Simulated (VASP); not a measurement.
All values below come from r2SCAN meta-GGA, VASP's PBE PAW potentials (set 64) (plane waves; VASP).

VASP input:

INCAR:
```
ENCUT=400
ALGO=Normal
LCHARG=.False.
NELM=100
ISMEAR=1   ! Methfessel-Paxton
ISIF=3   ! ions, shape and volume
IBRION=2   ! conjugate gradients
EDIFF=1E-6
NSW=60   ! most ionic steps
LMAXMIX=6   ! l cut-off of mixed one-centre charges
PREC=Accurate
SIGMA=0.1   ! width (eV)
LREAL=.False.   ! projection in real space or not
LASPH=.True.   ! aspherical one-centre terms
LMIXTAU=.True.
SYSTEM=W
METAGGA=R2SCAN
EDIFFG=-0.01   ! ionic stop
LWAVE=.False.
```

File POSCAR:
```
W
1
    0.0000000000     2.0300000000     2.0300000000
    2.0300000000     0.0000000000     2.0300000000
    2.0300000000     2.0300000000     0.0000000000
W
1
Direct
  0.0000000000   0.0000000000   0.0000000000
```

File KPOINTS:
```
Automatic mesh
0
Gamma
14 14 14
0 0 0
```

POTCAR, in this order: W_sv (PBE.64 set). Program: vasp_std.

Energy and stress use the plane-wave basis of the starting cell. Unless said otherwise, spin-orbit coupling is left out, though it shifts the bands of the heavy elements here.

Question: What does the run give for the energy per atom (σ→0), volume per atom, band gap (on the k-mesh)?

Answer: 
```json
{
  "energy per atom (σ→0)": "-50.796 eV/atom",
  "band gap (on the k-mesh)": "none (metal, semimetal or under 0.01 eV)",
  "volume_per_atom": "16.27 Å³/atom"
}
```

### OSZICAR
```
...
DAV:   3    -0.507959413853E+02    0.21188E-04   -0.58110E-05  2372   0.101E-01    0.229E-02
DAV:   4    -0.507959400914E+02    0.12939E-05   -0.14217E-05  2354   0.490E-02    0.357E-03
DAV:   5    -0.507959468640E+02   -0.67726E-05   -0.70974E-06  2306   0.351E-02    0.169E-03
DAV:   6    -0.507959500148E+02   -0.31508E-05   -0.71289E-08  1165   0.354E-03    0.499E-04
DAV:   7    -0.507959469762E+02    0.30386E-05   -0.32364E-08  1150   0.248E-03    0.224E-04
DAV:   8    -0.507959496599E+02   -0.26837E-05   -0.16246E-08  1144   0.162E-03    0.279E-05
DAV:   9    -0.507959496310E+02    0.28878E-07   -0.11285E-09  1144   0.588E-04
   4 F= -.50795950E+02 E0= -.50796106E+02  d E =-.118013E-01
```

The structure comes from a measured W entry (Fm-3m) of the Crystallography Open Database, whose conditions weren't checked. This is fcc tungsten, not the stable bcc phase, so the energy and volume aren't those of ordinary tungsten. This run relaxes it. Symmetry was kept, so distortions that lower it aren't found.
